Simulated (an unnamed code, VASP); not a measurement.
# TiSeS in two plane-wave programs

One calculation is typed for both programs; each brings its own data sets. How far apart do they land? The cell is taken from a series of runs on this material, whose earlier steps may have relaxed, scaled, displaced or heated it; both programs get it as it stands.

Main program and level: unnamed code; plane waves, with VASP 6.6.1 beside it; PBEsol.

## 1. The starting structure

The cell holds 3 atoms: 1 Ti, 1 S and 1 Se. Cell: a = 3.478 Å, b = 3.478 Å, c = 30.000 Å, α = 90.0°, β = 90.0°, γ = 120.0°. Vacuum lies along c.

## 2. The unnamed code: zone-centre phonons, PBEsol

The unnamed code runs on its PAW soft_1 files.

Second derivatives magnify differences that forces hide, and they need a tight electronic threshold.

Input file input.yaml:

```yaml
crystal:
  lattice:
    - [3.4781442889, 0.0, 0.0]
    - [-1.7390721445, 3.0121613122, 0.0]
    - [0.0, 0.0, 30.0]
  atoms:
    - { symbol: Ti, position: [0.0, 0.0, 0.3354017732] }
    - { symbol: S, position: [0.3333333333, 0.6666666667, 0.379055814] }
    - { symbol: Se, position: [0.6666666667, 0.3333333333, 0.2822090794] }
  periodic: [true, true, false]
kpoints:
  mp_grid: { grid: [15, 15, 1] }
hamiltonian:
  xc: pbesol
  pseudopotentials: { kind: paw, paw: { folder: soft_1 }, xc_functional: pbe }
scf:
  occupations: { method: methfessel_paxton, width: 0.2 }
output:
  eigenvalues: true
phonons:
  method: dfpt
```

Run with:

```bash
dft run input.yaml --threads 8 --pin off --max-ram 16384MiB --backend cpu --events-out ev --progress --plain --runs-dir out
```

Numbers of over 12 decimals in the logs are rounded to 6 here.

Output:

```text
Engine: dft, x86_64-unknown-linux-gnu
Pseudopotentials: kind: paw
Pseudopotential: Ti, paw, valence charge 12, recommended cutoff 420 eV (normal), soft_1/Ti.paw
Pseudopotential: S, paw, valence charge 6, recommended cutoff 420 eV (normal), soft_1/S.paw
Pseudopotential: Se, paw, valence charge 16, recommended cutoff 420 eV (normal), soft_1/Se.paw
Functional definition: PBEsol
  exchange = pbesol_x
  correlation = pbesol_c
Crystal: 3 atoms, lattice volume = 314.302 Å³
Basis set: ecut = 420 eV, 6131 PW (Γ), exchange–correlation on 48×48×432 points (8 copies of the dense FFT grid, shifted against one another)
Bands: 21, of which v1, the nominal top of the filled ones, is band 17 counted from 1 (16 counted from 0)
Symmetry: 6 space group operations
k-points: 64 of 225 (irreducible under 2 space group operations, time reversal used)
Non-local potential: Ti, projectors of the file, l = 0: 3, l = 1: 2, l = 2: 3, l = 3: 1
Non-local potential: S, projectors of the file, l = 0: 2, l = 1: 2, l = 2: 1
Non-local potential: Se, projectors of the file, l = 0: 2, l = 1: 2, l = 2: 3, l = 3: 1
PAW form: soft (Blöchl's): semilocal exchange-correlation on the pseudo side does not see the compensation charge
PAW frozen core: Ti, regenerated for the run's functional, and the local potential with it (the file was generated under x = pbe(κ = 0.804, μ = 0.219515), c = pbe(β = 0.066725))
PAW frozen core: S, regenerated for the run's functional, and the local potential with it (the file was generated under x = pbe(κ = 0.804, μ = 0.219515), c = pbe(β = 0.066725))
PAW frozen core: Se, regenerated for the run's functional, and the local potential with it (the file was generated under x = pbe(κ = 0.804, μ = 0.219515), c = pbe(β = 0.066725))
PAW one-centre angular grid: Ti, 590 points (default); XC on 64 Gauss nodes
PAW one-centre angular grid: S, 110 points (default); XC on 64 Gauss nodes
PAW one-centre angular grid: Se, 590 points (default); XC on 64 Gauss nodes
Initial density: superposition of atomic densities (neutral atoms: chi_scale 0, normalization atom)
Initial wavefunctions: pseudopotential atomic-orbital guess
Functional: x = pbesol(κ = 0.804, μ = 0.123457), c = pbesol(β = 0.046)
SCF iter   1: F=—  HF=-8787.430940 eV  |F-HF|=—  |Δ(HF+E_count)|=         —  Δρ=2.71e-2  dr2=2.89e0  ethr=3.10e-3  ⟨swp⟩=14.5  Hψ=10809  notcnv=0
preconditioner: auto → LDOS  [insulator: Δε(μ)=0.350 eV  Ē_g=7.571 eV  σ=0.200 eV  W_gap=0.89  n_scr=16 (ndim 8)  ℏωp=8.4 eV  f_vac=0.768  D(μ)=0.20/eV (n_scr^D=2)  ε∞_Penn≈2.2  β→1.0]
SCF iter   2: F=—  HF=-8790.792859 eV  |F-HF|=—  |Δ(HF+E_count)|=    3.36e0  S|Δr|=    0.00e0  Δρ=1.03e-1  dr2=5.17e1  ethr=3.10e-3  ⟨swp⟩=5.0  Hψ=4265  notcnv=0  defer=1  recentre
SCF iter   3: F=—  HF=-8786.882507 eV  |F-HF|=—  |Δ(HF+E_count)|=    3.91e0  S|Δr|=    0.00e0  Δρ=1.59e-2  dr2=1.02e0  ethr=3.10e-3  ⟨swp⟩=4.4  Hψ=4301  notcnv=0
SCF iter   4: F=—  HF=-8786.709167 eV  |F-HF|=—  |Δ(HF+E_count)|=   1.73e-1  S|Δr|=    0.00e0  Δρ=4.75e-3  dr2=1.83e-1  ethr=2.99e-3  ⟨swp⟩=2.9  Hψ=2407  notcnv=0
SCF iter   5: F=—  HF=-8786.691411 eV  |F-HF|=—  |Δ(HF+E_count)|=   1.78e-2  S|Δr|=    0.00e0  Δρ=2.37e-3  dr2=5.81e-2  ethr=5.38e-4  ⟨swp⟩=2.9  Hψ=2214  notcnv=0
SCF iter   6: F=—  HF=-8786.684650 eV  |F-HF|=—  |Δ(HF+E_count)|=   6.76e-3  S|Δr|=    0.00e0  Δρ=6.25e-4  dr2=2.08e-3  ethr=1.71e-4  ⟨swp⟩=2.6  Hψ=1971  notcnv=0
SCF iter   7: F=—  HF=-8786.684113 eV  |F-HF|=—  |Δ(HF+E_count)|=   5.37e-4  S|Δr|=    0.00e0  Δρ=1.21e-4  dr2=2.35e-4  ethr=6.12e-6  ⟨swp⟩=3.3  Hψ=2693  notcnv=0
SCF iter   8: F=—  HF=-8786.684100 eV  |F-HF|=—  |Δ(HF+E_count)|=   1.34e-5  S|Δr|=    0.00e0  Δρ=3.24e-5  dr2=9.75e-6  ethr=6.91e-7  ⟨swp⟩=2.4  Hψ=2016  notcnv=0
SCF iter   9: F=—  HF=-8786.684107 eV  |F-HF|=—  |Δ(HF+E_count)|=   6.53e-6  S|Δr|=    0.00e0  Δρ=9.41e-6  dr2=1.10e-6  ethr=2.87e-8  ⟨swp⟩=3.3  Hψ=2764  notcnv=0
SCF iter  10: F=—  HF=-8786.684160 eV  |F-HF|=—  |Δ(HF+E_count)|=   5.39e-5  S|Δr|=    0.00e0  Δρ=4.09e-6  dr2=1.70e-7  ethr=3.22e-9  ⟨swp⟩=3.1  Hψ=2713  notcnv=0
SCF iter  11: F=—  HF=-8786.684160 eV  |F-HF|=—  |Δ(HF+E_count)|=   3.86e-8  S|Δr|=    0.00e0  Δρ=1.24e-6  dr2=1.98e-8  ethr=5.00e-10  ⟨swp⟩=2.3  Hψ=1856  notcnv=0
SCF iter  12: F=—  HF=-8786.684160 eV  |F-HF|=—  |Δ(HF+E_count)|=   2.79e-9  S|Δr|=    0.00e0  Δρ=2.40e-7  dr2=4.04e-10  ethr=5.84e-11  ⟨swp⟩=2.9  Hψ=2065  notcnv=0
SCF iter  13: F=—  HF=-8786.684160 eV  |F-HF|=—  |Δ(HF+E_count)|=   1.50e-9  S|Δr|=    0.00e0  Δρ=6.75e-8  dr2=1.90e-11  ethr=1.19e-12  ⟨swp⟩=3.6  Hψ=2934  notcnv=0
SCF iter  14: F=-8786.684160 eV  HF=-8786.684160 eV  |F-HF|=1.46e-11  |Δ(HF+E_count)|=  4.40e-10  S|Δr|=    0.00e0  Δρ=1.51e-8  dr2=4.43e-13  ethr=1.00e-12  ⟨swp⟩=13.0  Hψ=9571  notcnv=0
SCF 1 converged in 14 iterations: F = -8786.684160 eV  dr2 = 4.43e-13
  greatest PAW one-centre occupation: 1.000 electrons in one spin orbital (limit 2), on the Se atom at site 2 (counted from 0), in its partial waves of l = 2
DFPT response loops at Γ: preconditioner auto → none (partly filled bands, converged f_vac=0.777); β = 0.50; Broyden in place of MSR1
SCF converged after 14 iterations
Stability not checked: this state was not tested for a lower state beside it, because cold or Methfessel-Paxton smearing, or corrected tetrahedra, fill the levels in a way that the test cannot read (fill_not_monotonic; see scf.lower_state_search)
Free energy (F): -8786.684160 eV
Harris-Foulkes:  -8786.684160 eV  (|F-HF|=1.46e-11)
Internal energy: -8786.687139 eV  (E = F + TS)
E sigma→0 (E₀):  -8786.684905 eV
Entropy (-TS):   0.002979 eV (0.993 meV/atom)
Fermi energy:    -5.472453 eV
Step filling:    the computed levels leave a gap of 0.0000 eV = 0.0 smearing widths at the electron count; against every level under it full and every level over it empty, smearing changes F+E_penalty+E_count by +0.475 meV and its σ→0 estimate by -0.269 meV
--- Per-component energies (eV) ---
  E_band       = -1060.295615
  E_kinetic    = 495.083844
  E_local      = -64740.770909  (includes V_loc(G=0)·N_el)
  E_nonlocal   = -257.475705
  E_hartree    = 32065.562720
  E_xc         = -287.810611
  E_vxc        = -317.798488  (∫ρ·V_xc dr)
  E_paw        = -3694.647063  (= ΣΔE_a)
  E_vpaw       = -370.459371  (= ΣTr[D̂ρ^β])
  E_aug_tail   = -0.000439  (compensation charges beyond the density's cutoff)
  E_ewald      = 27632.161237
  E_core_change = 1.209786  (= ΣΔE_core)
  E_smearing   = 0.002979  (= −TS)
  E_closure    = 0.000000  (closes the sum)
  Σ components = -8786.684160   (vs F -8786.684160, Δ=0.00e0)
--- Band table (eV; the first three rows and the last of 64) ---
  k-point 0: bands = [... 13 lower, -8.3247, -6.9738, -5.1804, -5.1804, -5.1164, -5.1164, -4.4506, -1.8557]
  k-point 1: bands = [... 13 lower, -8.3096, -6.8402, -5.7895, -5.5844, -4.9278, -4.7271, -4.2981, -2.1108]
  k-point 2: bands = [... 13 lower, -8.2713, -6.7737, -6.5123, -5.9852, -4.9553, -4.3784, -4.0885, -2.5477]
  k-point 63: bands = [... 13 lower, -8.6152, -8.4328, -7.8314, -7.1832, -4.7128, -4.1284, -3.9447, -2.7994]
--- Phonons (Γ-DFPT): 6 representative perturbations + reference, on 64 of 225 k-points (Σ response iterations 26) ---
  k mesh reduced under 2 symmetry operations, with k and −k counted as one. Each operation leaves every solved perturbation unchanged. A smaller set is not used because it would not reduce the number of displacements times k-points to solve
  ASR residual: 4.311e-5 → 0.000e0 eV/Å²; symmetrization residual: 3.016e-5 eV/Å²
  ASR residual per site (eV/Å²): 4.31e-5 3.70e-5 1.38e-5
  Γ frequencies (cm⁻¹): 0.00 0.00 0.00 132.05 132.05 231.96 231.96 241.81 353.03
  non-analytic LO–TO correction: not included (Born effective charges unavailable; polar crystals: no LO–TO splitting at Γ)
```

Wall time 36 s (8 threads of Intel Xeon Platinum 8581C at 2.10GHz (Emerald Rapids), shared host); peak memory 2 GiB.

Reading the cycles: dr2 is the Hartree energy of the density residual (eV), the measure of convergence; HF is the Harris–Foulkes estimate of the energy, which meets the free energy F at convergence.

(Part 1 of 2 ends here.)

[Lines on the potential files, build, host, timing and source positions are cut from VASP's logs without a mark.]

[Logs are printed without paths, hosts, clocks, repeated set-up lines and the standing remarks that a program may print on its own settings, such as how far it seeks lower states.]

[Hosts, paths, dates, database ids (printed as entryN), source tags and the programs' standing remarks are cut or masked in the printed files.]

[VASP runs that did not converge can be left out without a line of their own.]
